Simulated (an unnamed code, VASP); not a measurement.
# WS2: VASP beside the unnamed code, part 2 of 2

Aim: how closely do two programs agree when they are given the same cell, functional and k mesh? The cell is taken from a series of runs on this material, whose earlier steps may have relaxed, scaled, displaced or heated it; both programs get it as it stands.

VASP 6.6.1 and the unnamed code.

So far: The starting structure; VASP: single point, PBE, pair 1; the unnamed code: single point, PBE, pair 1; Comparison; Other set-ups; the unnamed code: single point, PBE, pair 2.

## Step 7: VASP: single point, PBE, pair 2

Level of this step: PBE, no spin polarisation; plane waves and PAW (W, S) (VASP).

The same cell, functional, mesh and smearing now go to VASP, with its own data sets.

Contents of INCAR:

```
SYSTEM = WS2
PREC = Accurate
ENCUT = 520
EDIFF = 1E-06
NELM = 120
ISMEAR = -1
SIGMA = 0.02
LREAL = .FALSE.
ALGO = Normal
GGA = PE
NBANDS = 15
LASPH = .TRUE.
LORBIT = 11
LWAVE = .FALSE.
LCHARG = .FALSE.
ISIF = 2
LDIPOL = .TRUE.
IDIPOL = 3
DIPOL = 0.5 0.5 0.5
LVHAR = .TRUE.
GGA_COMPAT = .FALSE.
EFERMI = MIDGAP
NELMDL = -8
KPAR = 2
```

Contents of POSCAR:

```
WS2
1.0
    3.2514377136      0.0000000000      0.0000000000
   -1.6257188568      2.7606153518      0.0000000000
    0.0000000000      0.0000000000     29.5000000000
W S
1 2
Direct
    0.3326125635      0.6652251269      0.5000000000
    0.6670270516      0.3340541032      0.5528844755
    0.6670270516      0.3340541032      0.4471155245
```

Contents of KPOINTS:

```
Automatic mesh
0
Gamma
9 9 1
0 0 0
```

The projector-augmented-wave data sets are W and S (PBE family, release 64).

The run is started by

```sh
$ mpirun -np 2 vasp_std
```

Numbers of over 12 decimals in the logs are rounded to 6 here.

Log:

```text
[... set-up lines as in an earlier step ...]
 entering main loop
       N       E                     dE             d eps       ncg     rms          rms(c)
DAV:   1     0.137977236369E+03    0.13798E+03   -0.57039E+03   750   0.846E+02
DAV:   2    -0.629273592896E+01   -0.14427E+03   -0.13226E+03  1277   0.159E+02
DAV:   3    -0.248277392000E+02   -0.18535E+02   -0.18393E+02  1058   0.729E+01
DAV:   4    -0.252263466702E+02   -0.39861E+00   -0.39689E+00   975   0.132E+01
[...]
DAV:  24    -0.237051198013E+02   -0.29653E-05   -0.89174E-08   788   0.788E-04    0.240E-04
DAV:  25    -0.237051212555E+02   -0.14541E-05   -0.25705E-08   760   0.448E-04    0.138E-04
DAV:  26    -0.237051220846E+02   -0.82915E-06   -0.17838E-08   725   0.346E-04
   1 F= -.23705122E+02 E0= -.23705122E+02  d E =-.169091E-18
```

Parts of OUTCAR (step 7):

```text
  Total       -1.7734437     -0.6263514     -0.2457017      0.0000000      0.0000000      0.0000000
  in kB      -10.7306154     -3.7898787     -1.4866728      0.0000000      0.0000000      0.0000000
  external PRESSURE =      -5.3357223 kB  Pullay stress =       0.0000000 kB

 POSITION                                       TOTAL-FORCE (eV/Angst)
 -----------------------------------------------------------------------------------
      0.00000      1.83643     14.75000         0.000000     -0.006324      0.000000
      1.62572      0.92219     16.31009        -0.000000      0.003162     -0.070240
      1.62572      0.92219     13.18991        -0.000000      0.003162      0.070240
 -----------------------------------------------------------------------------------
    total drift:                                0.000000      0.000189      0.000000

  FREE ENERGIE OF THE ION-ELECTRON SYSTEM (eV)
  ---------------------------------------------------
  free  energy   TOTEN  =       -23.7051220846 eV

  energy  without entropy=      -23.7051220846  energy(sigma->0) =      -23.70512208

[... 1 part as in an earlier step ...]

[... 2 further parts left out ...]
[key lines of the parts left out:]
E-fermi :  -2.5649
```

## Step 8: Differences

What differs besides the data sets and the points named for the pairs above, as far as they apply: the data sets hold 26 valence electrons in the unnamed code (on its default PAW (the set named soft_2) files) and 18 in VASP. Total energies have different zeros and are not compared.

Compared:

| quantity | unnamed code | VASP | difference |
| --- | --- | --- | --- |
| gap on the k mesh (eV) | 1.588 | 1.600 | -0.011 |

Forces (eV/Å; atoms numbered as in POSCAR):

| atom | unnamed code x, y, z | VASP x, y, z |
| --- | --- | --- |
| W1 | 0.000, -0.006, 0.000 | 0.000, -0.006, 0.000 |
| S2 | 0.000, 0.003, -0.002 | 0.000, 0.003, -0.070 |
| S3 | 0.000, 0.003, 0.002 | 0.000, 0.003, 0.070 |

The forces differ by 32 meV/Å r.m.s., where the r.m.s. force is 0.003 eV/Å in the unnamed code and 0.033 eV/Å in VASP: the atoms lie near their places of rest in the unnamed code, so a percentage would say little (all taken over all components). A gap on the mesh is an upper bound, since the band edges may lie between its points; neither run holds spin-orbit coupling, which can move the band edges of a compound of W. Where the cell holds vacuum, a pressure given here is an average over it and none of the material.

## Step 9: VASP: single point, PBE, spin-orbit coupling

With cell and atoms fixed, the geometry can't cause a difference; cores, projectors, grids and the points listed under the comparison can.

Contents of INCAR:

```
SYSTEM = WS2
PREC = Accurate
ENCUT = 520
EDIFF = 1E-06
NELM = 200
ISMEAR = -1
SIGMA = 0.02
LREAL = .FALSE.
ALGO = Normal
GGA = PE
LNONCOLLINEAR = .TRUE.
MAGMOM = 0 0 0 0 0 0 0 0 0
NBANDS = 30
GGA_COMPAT = .FALSE.
LASPH = .TRUE.
LSORBIT = .TRUE.
LMAXMIX = 4
LORBIT = 11
LWAVE = .FALSE.
LCHARG = .FALSE.
ISIF = 2
LDIPOL = .TRUE.
IDIPOL = 3
DIPOL = 0.5 0.5 0.5
LVHAR = .TRUE.
EFERMI = MIDGAP
NELMDL = -8
KPAR = 2
```

Contents of POSCAR:

```
WS2
1.0
    3.1558071926      0.0000000000      0.0000000000
   -1.5779035963      2.7330091982      0.0000000000
    0.0000000000      0.0000000000     29.5000000000
W S
1 2
Direct
    0.3333333333      0.6666666667      0.5000000000
    0.6666666666      0.3333333334      0.5536473432
    0.6666666666      0.3333333334      0.4463526568
```

KPOINTS is that of step 7.

The run is started by

```sh
$ mpirun -np 2 vasp_ncl
```

Log:

```text
[... set-up lines as in an earlier step ...]
 entering main loop
       N       E                     dE             d eps       ncg     rms          rms(c)
DAV:   1     0.142320396844E+03    0.14232E+03   -0.56959E+03  1156   0.853E+02
DAV:   2    -0.265318554023E+01   -0.14497E+03   -0.13269E+03  1818   0.171E+02
DAV:   3    -0.247139589404E+02   -0.22061E+02   -0.21890E+02  1586   0.776E+01
DAV:   4    -0.252844857586E+02   -0.57053E+00   -0.56737E+00  1554   0.157E+01
[...]
DAV:  26    -0.238767776068E+02   -0.19515E-05   -0.39154E-08  1018   0.632E-04    0.382E-04
DAV:  27    -0.238767789707E+02   -0.13639E-05   -0.16653E-08   952   0.459E-04    0.169E-04
DAV:  28    -0.238767796261E+02   -0.65534E-06   -0.80500E-09   880   0.302E-04
   1 F= -.23876780E+02 E0= -.23876780E+02  d E =-.615776E-19  mag=    -0.0000     0.0000    -0.0000
```

From OUTCAR (step 9):

```text
  Total        0.7094592      0.7094592     -0.2267102      0.0000000      0.0000000     -0.0000000
  in kB        4.4674987      4.4674987     -1.4276053      0.0000000      0.0000000     -0.0000000
  external PRESSURE =       2.5024641 kB  Pullay stress =       0.0000000 kB

 POSITION                                       TOTAL-FORCE (eV/Angst)
 -----------------------------------------------------------------------------------
     -0.00000      1.82201     14.75000        -0.000000      0.000000      0.000000
      1.57790      0.91100     16.33260         0.000000     -0.000000     -0.062855
      1.57790      0.91100     13.16740         0.000000     -0.000000      0.062855
 -----------------------------------------------------------------------------------
    total drift:                                0.000000     -0.000000     -0.000000

  FREE ENERGIE OF THE ION-ELECTRON SYSTEM (eV)
  ---------------------------------------------------
  free  energy   TOTEN  =       -23.8767796261 eV

  energy  without entropy=      -23.8767796261  energy(sigma->0) =      -23.87677963

 magnetization (x)
# of ion       s       p       d       tot
------------------------------------------
    1       -0.000   0.000  -0.000  -0.000
    2        0.000   0.000   0.000   0.000
    3       -0.000  -0.000   0.000  -0.000
--------------------------------------------------
tot         -0.000   0.000  -0.000  -0.000

 magnetization (y)
# of ion       s       p       d       tot
------------------------------------------
    1        0.000   0.000   0.000   0.000
    2        0.000   0.000   0.000   0.000
    3        0.000   0.000   0.000   0.000
--------------------------------------------------
tot          0.000   0.000   0.000   0.000

 magnetization (z)
# of ion       s       p       d       tot
------------------------------------------
    1        0.000   0.000  -0.000   0.000
    2        0.000   0.000   0.000   0.000
    3       -0.000  -0.000   0.000  -0.000
--------------------------------------------------
tot          0.000   0.000  -0.000   0.000

[... 3 further parts left out ...]
[key lines of the parts left out:]
E-fermi :  -2.2109
```

## Step 10: unnamed code: single point, PBE, spin-orbit coupling

The same cell, functional, mesh and smearing now go to the unnamed code, which takes its cutoff from its data sets.

The cell is taken from a series of runs on this material, whose earlier steps may have relaxed, scaled, displaced or heated it; both programs get it as it stands.

Contents of input.yaml:

```yaml
crystal:
  lattice:
    - [3.1558071926, 0.0, 0.0]
    - [-1.5779035963, 2.7330091982, 0.0]
    - [0.0, 0.0, 29.5]
  atoms:
    - { symbol: W, position: [0.3333333333, 0.6666666667, 0.5] }
    - { symbol: S, position: [0.6666666667, 0.3333333333, 0.5536473432] }
    - { symbol: S, position: [0.6666666667, 0.3333333333, 0.4463526568] }
  periodic: [true, true, false]
kpoints:
  mp_grid: { grid: [9, 9, 1] }
  band_path:
    path: [[0.0, 0.0, 0.0], [0.5, 0.0, 0.0], [0.3333333333, 0.3333333333, 0.0]]
    npoints: 1
hamiltonian:
  xc: pbe
scf:
  occupations: { method: fermi_dirac, width: 0.02 }
  n_extra_bands: 10
magnetization:
  noncollinear: true
  spin_orbit: true
output:
  eigenvalues: true
  forces: true
  stress: true
```

The run is started by

```sh
$ dft run input.yaml --threads 3 --pin off --max-ram 92160MiB --backend cuda --devices 1 --max-vram 13GiB --events-out ev --progress --plain --runs-dir out
```

Log:

```text
[...]
GPUs: using 1 of 1 available (devices: 1).
[...]
non-collinear run that drives no moment, with spin-orbit: no starting moment large enough to seed its density (crystal.atoms[].spin), no starting occupations that ask for one, no magnetisation constraint and no magnetic field, so the semilocal B_xc is pinned to zero
[...]
k-point 1: bands = [... 22 lower, -7.0442, -7.0442, -5.9121, -5.9121, -3.1513, -3.1513, -2.8351, -2.8351, ... 6 higher]
  k-point 2: bands = [... 22 lower, -7.2786, -7.2786, -6.4031, -6.4031, -3.5035, -3.5035, -3.0260, -3.0260, ... 6 higher]
  k-point 11: bands = [... 22 lower, -8.1657, -8.0963, -5.8732, -5.4553, -3.7669, -3.7287, -2.4291, -2.4017, ... 6 higher]
[key lines of the parts left out:]
SCF converged after 9 iterations
Magnetization: |M| = 0.0000 μB,  M = (+0.0000, +0.0000, +0.0000) μB
Free energy (F): -12216.033091 eV
Fermi energy:    -4.627274 eV
P = ½ c Tr σ = 1.7615 N/m
```

The job ended after 8.1 s (1 × NVIDIA H100 80GB HBM3 (shared by up to 6 runs) with 3 threads of AMD EPYC 7R13 (Zen 3), shared host; peak memory 1 GiB).

## Step 11: Differences

What differs besides the data sets and the points named for the pairs above, as far as they apply: spin-orbit coupling enters by fully relativistic files in the unnamed code and inside the spheres in VASP; the data sets hold 26 valence electrons in the unnamed code (on its fully relativistic PAW (standard-fr) files) and 18 in VASP. Total energies have different zeros and are not compared.

Compared:

| quantity | unnamed code | VASP | difference |
| --- | --- | --- | --- |
| gap on the k mesh (eV) | 1.688 | 1.676 | +0.012 |

Forces (eV/Å; atoms numbered as in POSCAR):

| atom | unnamed code x, y, z | VASP x, y, z |
| --- | --- | --- |
| W1 | 0.000, 0.000, 0.000 | 0.000, 0.000, 0.000 |
| S2 | 0.000, 0.000, -0.005 | 0.000, 0.000, -0.063 |
| S3 | 0.000, 0.000, 0.005 | 0.000, 0.000, 0.063 |

The forces differ by 27 meV/Å r.m.s., where the r.m.s. force is 0.003 eV/Å in the unnamed code and 0.030 eV/Å in VASP: the atoms lie near their places of rest in the unnamed code, so a percentage would say little (all taken over all components). A gap on the mesh is an upper bound, since the band edges may lie between its points. Where the cell holds vacuum, a pressure given here is an average over it and none of the material.

## Step 12: Results

```
r.m.s. force difference (single point, PBE, pair 1)              : 29 meV/Å
r.m.s. force difference (single point, PBE, pair 2)              : 32 meV/Å
r.m.s. force difference (single point, PBE, spin-orbit coupling) : 27 meV/Å
```

What this shows: The r.m.s. force difference is 32 meV/Å (single point, PBE, pair 2), beyond the 12 meV/Å picked in this series as the mark of a large difference. The data sets hold unlike numbers of valence electrons (26 in the unnamed code and 18 in VASP), so part of the differences may come from the potentials. Single point, PBE, pair 1, VASP with the data sets W_sv and S and a cutoff of 400 eV: r.m.s. force difference goes from 29 to 2.1 meV/Å; the difference in gap on the k mesh goes from 0.0073 to -0.0033 eV. What causes the difference of the single point, PBE, pair 2 pair stays open here. What causes the difference of the single point, PBE, spin-orbit coupling pair stays open here. 3 further pairs of this series are not shown here. Such differences can come from data sets, numerical settings and the points named under the comparisons, not from the functional's error against experiment.

[Lines on the potential files, build, host, timing and source positions are cut from VASP's logs without a mark.]

[Logs are printed without paths, hosts, clocks, repeated set-up lines and the standing remarks that a program may print on its own settings, such as how far it seeks lower states.]

[Hosts, paths, dates, database ids (printed as entryN), source tags and the programs' standing remarks are cut or masked in the printed files.]

[VASP runs that did not converge can be left out without a line of their own.]
